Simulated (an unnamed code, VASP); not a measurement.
# SiTe2: VASP beside the unnamed code, part 2 of 2

One calculation is typed for both programs; each brings its own data sets. How far apart do they land? Of the first pair: The structure shown is the start of the unnamed-code relaxation below; VASP solves that cell, so the two are compared at the walk's first step.

VASP 6.6.1 and the unnamed code.

So far. Step 3 (VASP: single point, PBE, start cell, pair 1): The run ends at a pressure of -0.50 GPa, with forces up to 0.065 eV/Å. Step 6 (VASP: single point, PBE, relaxed atoms in a fixed cell …): The run ends at a pressure of -0.43 GPa, with forces up to 0.0060 eV/Å.

**8. The unnamed code: relaxation, PBE**

Level of this step: the unnamed code beside VASP: Kohn-Sham DFT, plane waves, PBE (unnamed code).

The two programs are compared at the cell with which this relaxation starts, whose forces are those of its first step.

The structure compared here is the start of the unnamed-code relaxation; VASP solves that cell, so the two are compared at the walk's first step.

Input file input.yaml:

```yaml
crystal:
  lattice:
    - [3.4707000028, 0.0, 0.0]
    - [-1.7353500014, 3.0986746096, 0.0]
    - [0.0, 0.0, 31.0]
  atoms:
    - { symbol: Si, position: [0.3367535091, 0.6735070181, 0.3225806452] }
    - { symbol: Te, position: [0.6649565788, 0.3299131575, 0.3844441938] }
    - { symbol: Te, position: [0.6649565788, 0.3299131575, 0.2607170966] }
  periodic: [true, true, false]
kpoints:
  mp_grid: { grid: [15, 15, 1] }
hamiltonian:
  xc: pbe
  pseudopotentials: { kind: paw, paw: { folder: soft_1 } }
scf:
  occupations: { method: methfessel_paxton, width: 0.2 }
output:
  forces: true
  stress: true
  eigenvalues: true
relax:
  adjacent_minimum: "off"
  f_tol: 0.001
  max_steps: 60
```

The run is started by

```console
$ dft run input.yaml --threads 4 --pin off --max-ram 16384MiB --backend cpu --events-out ev --progress --plain --runs-dir out
```

Numbers of over 12 decimals in the logs are rounded to 6 here.

What it wrote:

```text
[...]
Crystal: 3 atoms, lattice volume = 333.392 Å³
Basis set: ecut = 420 eV, 6461 PW (Γ), exchange–correlation on 48×48×432 points (8 copies of the dense FFT grid, shifted against one another)
Bands: 22, of which v1, the nominal top of the filled ones, is band 18 counted from 1 (17 counted from 0)
Symmetry: 4 space group operations
[...]
--- Relaxed structure (5 steps of the walk, 5 accepted, 0 SCFs on fresh bases) ---
  F+E_penalty+E_count = -14595.02386720 eV   max|allowed force component| = 8.008e-5 eV/Å
  cell:  # Å, volume = 333.3917 Å³
    - [3.4707000028, 0.0, 0.0]
    - [-1.7353500014, 3.0986746096, 0.0]
    - [0.0, 0.0, 31.0]
  atoms:
    - { symbol: Si, position: [0.337859, 0.675718, 0.322581] }
    - { symbol: Te, position: [0.664404, 0.328808, 0.384617] }
    - { symbol: Te, position: [0.664404, 0.328808, 0.260544] }
[key lines of the parts left out:]
SCF converged after 5 iterations
Free energy (F): -14595.023867 eV
Fermi energy:    -4.686848 eV
P = ½ c Tr σ = 1.2134 N/m
```

It took 54 s on 4 threads of Arm Neoverse V2, shared host; peak memory 0.85 GiB.

**9. VASP: single point, PBE, start cell, pair 3**

The same cell, functional, mesh and smearing now go to VASP, with its own data sets.

Input file INCAR:

```
SYSTEM = SiTe2
PREC = Accurate
ENCUT = 400
EDIFF = 1E-06
NELM = 120
ISMEAR = 1
SIGMA = 0.2
LREAL = .FALSE.
ALGO = Normal
GGA = PE
NBANDS = 14
LORBIT = 11
LWAVE = .FALSE.
LCHARG = .FALSE.
ISIF = 2
LDIPOL = .TRUE.
IDIPOL = 3
DIPOL = 0.5 0.5 0.323
LVHAR = .TRUE.
LASPH = .TRUE.
GGA_COMPAT = .FALSE.
NELMDL = -8
KPAR = 2
```

Input file POSCAR:

```
SiTe2
1.0
    3.4707000028      0.0000000000      0.0000000000
   -1.7353500014      3.0986746096      0.0000000000
    0.0000000000      0.0000000000     31.0000000000
Si Te
1 2
Direct
    0.3367534935      0.6735069870      0.3225806452
    0.6649566554      0.3299133109      0.3844441936
    0.6649566554      0.3299133109      0.2607170969
```

Input file KPOINTS:

```
Automatic mesh
0
Gamma
15 15 1
0 0 0
```

Potentials, in the order of the species: Si and Te (PBE family, release 64).

The run is started by

```console
$ mpirun -np 2 vasp_std
```

What it wrote:

```text
[... set-up lines as in an earlier step ...]
 entering main loop
       N       E                     dE             d eps       ncg     rms          rms(c)
DAV:   1     0.956755273104E+02    0.95676E+02   -0.39347E+03  1792   0.625E+02
DAV:   2    -0.200627397298E+01   -0.97682E+02   -0.89685E+02  2944   0.118E+02
DAV:   3    -0.106721429323E+02   -0.86659E+01   -0.85588E+01  2386   0.443E+01
DAV:   4    -0.109129782807E+02   -0.24084E+00   -0.24037E+00  2506   0.916E+00
[...]
DAV:  20    -0.108114356429E+02   -0.10078E-04   -0.31859E-07  1664   0.200E-03    0.115E-03
DAV:  21    -0.108114430085E+02   -0.73656E-05   -0.28672E-07  1734   0.154E-03    0.366E-04
DAV:  22    -0.108114433044E+02   -0.29586E-06   -0.34738E-08  1976   0.523E-04
   1 F= -.10811443E+02 E0= -.10811212E+02  d E =-.695299E-03
```

Hardware: 2 MPI ranks of Intel Xeon 6975P-C (Granite Rapids), shared host.

From OUTCAR (step 9):

```text
  Total        0.8617269      0.8251479      0.1536866      0.0000000      0.0000000      0.0000000
  in kB        4.1411932      3.9654060      0.7385702      0.0000000      0.0000000      0.0000000
  external PRESSURE =       2.9483898 kB  Pullay stress =       0.0000000 kB

 POSITION                                       TOTAL-FORCE (eV/Angst)
 -----------------------------------------------------------------------------------
     -0.00000      2.08698     10.00000         0.000000      0.030210      0.000000
      1.73535      1.02229     11.91777        -0.000000     -0.015105      0.043246
      1.73535      1.02229      8.08223        -0.000000     -0.015105     -0.043246
 -----------------------------------------------------------------------------------
    total drift:                                0.000000      0.000020      0.000070

  FREE ENERGIE OF THE ION-ELECTRON SYSTEM (eV)
  ---------------------------------------------------
  free  energy   TOTEN  =       -10.8114433044 eV

  energy  without entropy=      -10.8107480050  energy(sigma->0) =      -10.81121154

[... 3 further parts left out ...]
[key lines of the parts left out:]
E-fermi :  -1.9574
```

The run ends at a pressure of 0.29 GPa, with forces up to 0.046 eV/Å.

**10. Side by side**

What differs besides the data sets and the points named for the pairs above, as far as they apply: the data sets hold 36 valence electrons in the unnamed code (on its PAW soft_1 files) and 16 in VASP. Total energies have different zeros and are not compared.

Forces (eV/Å; atoms numbered as in POSCAR):

```csv
atom,"unnamed code x, y, z","VASP x, y, z"
Si1,"0.000, 0.030, 0.000","0.000, 0.030, 0.000"
Te2,"0.000, -0.015, 0.036","0.000, -0.015, 0.043"
Te3,"0.000, -0.015, -0.036","0.000, -0.015, -0.043"
```

The forces differ by 3.5 meV/Å r.m.s., which is 14.7 % of the r.m.s. force of 0.024 eV/Å (both taken over all components). Where the cell holds vacuum, a pressure given here is an average over it and none of the material.

**11. Summary of results**

```yaml
r_m_s_force_difference_single_point_pbe_start_cell_pair_1: 2.9 meV/Å
r_m_s_force_difference_single_point_pbe_relaxed_atoms_in_a_fixed_cell_pair_2: 2.8 meV/Å
r_m_s_force_difference_single_point_pbe_start_cell_pair_3: 3.5 meV/Å
```

In words: The r.m.s. force difference is 3.5 meV/Å (single point, PBE, start cell, pair 3), within the 12 meV/Å picked in this series as the mark of a large difference. The data sets hold unlike numbers of valence electrons (36 in the unnamed code and 16 in VASP), so part of the differences may come from the potentials. 9 further pairs of this series are not shown here. How closely two codes agree says nothing of how well the functional describes the real material.

[Lines on the potential files, build, host, timing and source positions are cut from VASP's logs without a mark.]

[Logs are printed without paths, hosts, clocks, repeated set-up lines and the standing remarks that a program may print on its own settings, such as how far it seeks lower states.]

[Hosts, paths, dates, database ids (printed as entryN), source tags and the programs' standing remarks are cut or masked in the printed files.]

[VASP runs that did not converge can be left out without a line of their own.]
